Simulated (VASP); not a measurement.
Consider the following.

```
BaZn2As2
1.0
   -2.05378     2.05378     6.81098
    2.05378    -2.05378     6.81098
    2.05378     2.05378    -6.81098
Ba Zn As
1 2 2
Direct
  0.00000   0.00000   0.00000
  0.75000   0.25000   0.50000
  0.25000   0.75000   0.50000
  0.63861   0.63861   0.00000
  0.36139   0.36139   0.00000
```

Level of theory: PBE GGA, VASP's PBE PAW potentials (set 64) (plane waves; VASP). Numerical set-up: 400 eV cut-off, 10×10×10 Γ-centred mesh, first-order Methfessel-Paxton smearing of 0.10 eV, potentials Ba_sv Zn As.

What does the run give for the energy per atom (σ→0), pressure?

```
Property                        Value
---------------------  --------------
energy per atom (σ→0)  -3.330 eV/atom
pressure                     2.13 GPa
```

The structure comes from a computed database's BaZn2As2 entry (I4/mmm); how it stands against other phases isn't given here. The cell was not relaxed at this level.
